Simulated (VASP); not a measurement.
All values below come from LDA (Ceperley-Alder, Perdew-Zunger), VASP's LDA PAW potentials (set 64) (plane waves; VASP).

VASP ran on this input.

File POSCAR:
```
ZnF2
1
    4.6485067285     0.0000000000     0.0000000000
    0.0000000000     4.6485067285     0.0000000000
    0.0000000000     0.0000000000     3.0914031341
Zn F
2 4
Direct
  0.0000000000   0.0000000000   0.0000000000
  0.5000000000   0.5000000000   0.5000000000
  0.3033060058   0.3033060058   0.0000000000
  0.8033060058   0.1966939942   0.5000000000
  0.1966939942   0.8033060058   0.5000000000
  0.6966939942   0.6966939942   0.0000000000
```

### INCAR
```
SYSTEM = ZnF2
PREC = Accurate
ENCUT = 520
EDIFF = 1E-6
NELM = 100
ALGO = Normal
LREAL = .FALSE.
LASPH = .TRUE.
ISMEAR = 0
SIGMA = 0.05
LMAXMIX = 4
LWAVE = .FALSE.
LCHARG = .FALSE.
IBRION = 2
ISIF = 3
NSW = 60
EDIFFG = -0.02
```

### KPOINTS
```
Automatic mesh
0
Gamma
5 5 7
0 0 0
```

POTCAR, in this order: Zn F (LDA.64 set). Program: vasp_std.

The run wrote:

### OSZICAR
```
       N       E                     dE             d eps       ncg     rms          rms(c)
DAV:   1     0.591616755649E+03    0.59162E+03   -0.27929E+04  1512   0.232E+03
DAV:   2     0.347816676067E+02   -0.55684E+03   -0.53186E+03  1658   0.542E+02
DAV:   3    -0.281423088141E+02   -0.62924E+02   -0.62561E+02  1754   0.193E+02
DAV:   4    -0.294933518284E+02   -0.13510E+01   -0.13495E+01  1656   0.305E+01
DAV:   5    -0.295056769732E+02   -0.12325E-01   -0.12325E-01  1768   0.286E+00    0.156E+01
DAV:   6    -0.270245601818E+02    0.24811E+01   -0.74091E+00  2445   0.460E+01    0.997E+00
DAV:   7    -0.270902128726E+02   -0.65653E-01   -0.19285E+00  1502   0.102E+01    0.585E+00
DAV:   8    -0.270833895141E+02    0.68234E-02   -0.61806E-01  2286   0.156E+01    0.165E+00
DAV:   9    -0.270330223714E+02    0.50367E-01   -0.20020E-01  2569   0.140E+01    0.216E-01
DAV:  10    -0.270369321701E+02   -0.39098E-02   -0.43946E-02  1875   0.193E+00    0.197E-01
DAV:  11    -0.270362925758E+02    0.63959E-03   -0.29347E-03  2350   0.117E+00    0.370E-02
DAV:  12    -0.270363454227E+02   -0.52847E-04   -0.56805E-04  1600   0.211E-01    0.206E-02
DAV:  13    -0.270363368970E+02    0.85257E-05   -0.53581E-05  1775   0.205E-01    0.630E-03
DAV:  14    -0.270363372509E+02   -0.35391E-06   -0.32502E-06  1437   0.318E-02
   1 F= -.27036337E+02 E0= -.27036337E+02  d E =-.270363E+02
       N       E                     dE             d eps       ncg     rms          rms(c)
DAV:   1    -0.270454140624E+02   -0.90772E-02   -0.16322E-01  1889   0.558E+00    0.726E-01
DAV:   2    -0.270375080148E+02    0.79060E-02   -0.31021E-02  1801   0.211E+00    0.223E-01
DAV:   3    -0.270368256087E+02    0.68241E-03   -0.82335E-04  1788   0.946E-01    0.121E-01
DAV:   4    -0.270365986509E+02    0.22696E-03   -0.41834E-04  2448   0.383E-01    0.236E-02
DAV:   5    -0.270366008074E+02   -0.21565E-05   -0.10303E-04  1668   0.141E-01    0.660E-03
DAV:   6    -0.270366007964E+02    0.10963E-07   -0.58758E-06  1600   0.617E-02
   2 F= -.27036601E+02 E0= -.27036601E+02  d E =-.263546E-03
       N       E                     dE             d eps       ncg     rms          rms(c)
DAV:   1    -0.270370053147E+02   -0.40451E-03   -0.72448E-03  1895   0.118E+00    0.153E-01
DAV:   2    -0.270366530572E+02    0.35226E-03   -0.13870E-03  1779   0.440E-01    0.471E-02
DAV:   3    -0.270366227198E+02    0.30337E-04   -0.36743E-05  1773   0.202E-01    0.256E-02
DAV:   4    -0.270366125210E+02    0.10199E-04   -0.17231E-05  2229   0.807E-02    0.473E-03
DAV:   5    -0.270366127103E+02   -0.18931E-06   -0.55847E-06  1402   0.317E-02
   3 F= -.27036613E+02 E0= -.27036613E+02  d E =-.275459E-03
       N       E                     dE             d eps       ncg     rms          rms(c)
DAV:   1    -0.270372393874E+02   -0.62687E-03   -0.33202E-02  1488   0.142E+00    0.174E-01
DAV:   2    -0.270369419076E+02    0.29748E-03   -0.99070E-04  1812   0.392E-01    0.102E-01
DAV:   3    -0.270367433722E+02    0.19854E-03   -0.17449E-04  2217   0.190E-01    0.966E-03
DAV:   4    -0.270367467945E+02   -0.34223E-05   -0.44122E-05  1544   0.510E-02    0.618E-03
DAV:   5    -0.270367465338E+02    0.26073E-06   -0.91338E-07  1039   0.241E-02
   4 F= -.27036747E+02 E0= -.27036747E+02  d E =-.133823E-03
```

OUTCAR:
```
------------------------ aborting loop because EDIFF is reached ----------------------------------------
  FORCE on cell =-STRESS in cart. coord.  units (eV):
  Direction    XX          YY          ZZ          XY          YZ          ZX
  --------------------------------------------------------------------------------------
  Total       -0.0024805     -0.0024805      0.0838876      0.0000000      0.0000000      0.0000000
  in kB       -0.0596721     -0.0596721      2.0180662      0.0000000      0.0000000      0.0000000
  external PRESSURE =       0.6329073 kB  Pullay stress =       0.0000000 kB
  volume of cell :       66.60
      direct lattice vectors                 reciprocal lattice vectors
     4.639684275  0.000000000  0.000000000     0.215531907  0.000000000  0.000000000
    -0.000000000  4.639684275  0.000000000    -0.000000000  0.215531907  0.000000000
     0.000000000  0.000000000  3.093828565     0.000000000  0.000000000  0.323224115
 POSITION                                       TOTAL-FORCE (eV/Angst)
 -----------------------------------------------------------------------------------
      4.63968      4.63968      0.00000         0.000000      0.000000     -0.000000
      2.31984      2.31984      1.54691         0.000000      0.000000     -0.000000
      1.40686      1.40686      0.00000         0.001717      0.001717      0.000000
      3.72670      0.91298      1.54691         0.001717     -0.001717     -0.000000
      0.91298      3.72670      1.54691        -0.001717      0.001717     -0.000000
      3.23282      3.23282      3.09383        -0.001717     -0.001717     -0.000000
 -----------------------------------------------------------------------------------
    total drift:                                0.000000      0.000000      0.000000
  FREE ENERGIE OF THE ION-ELECTRON SYSTEM (eV)
  ---------------------------------------------------
  free  energy   TOTEN  =       -27.0367465338 eV

  energy  without entropy=      -27.0367465338  energy(sigma->0) =      -27.03674653

 reached required accuracy - stopping structural energy minimisation
```
(Selected blocks of OUTCAR.)

### CONTCAR
```
ZnF2
   1.00000000000000
     4.6396842748534066    0.0000000000000000    0.0000000000000000
    -0.0000000000000000    4.6396842748534066    0.0000000000000000
     0.0000000000000000    0.0000000000000000    3.0938285646992520
  Zn              F
     2     4
Direct
     1.0000000000000000    1.0000000000000000    0.0000000000000000
     0.5000000000000000    0.5000000000000000    0.5000000000000000
     0.3032236720653261    0.3032236720653261    0.0000000000000000
     0.8032236720653260    0.1967763279346739    0.5000000000000000
     0.1967763279346739    0.8032236720653260    0.5000000000000000
     0.6967763279346740    0.6967763279346740    1.0000000000000000
```

The compound is ZnF2 in the rutile structure. This run relaxes it. Symmetry was kept, so distortions that lower it aren't found. The start is the result of an earlier pass.
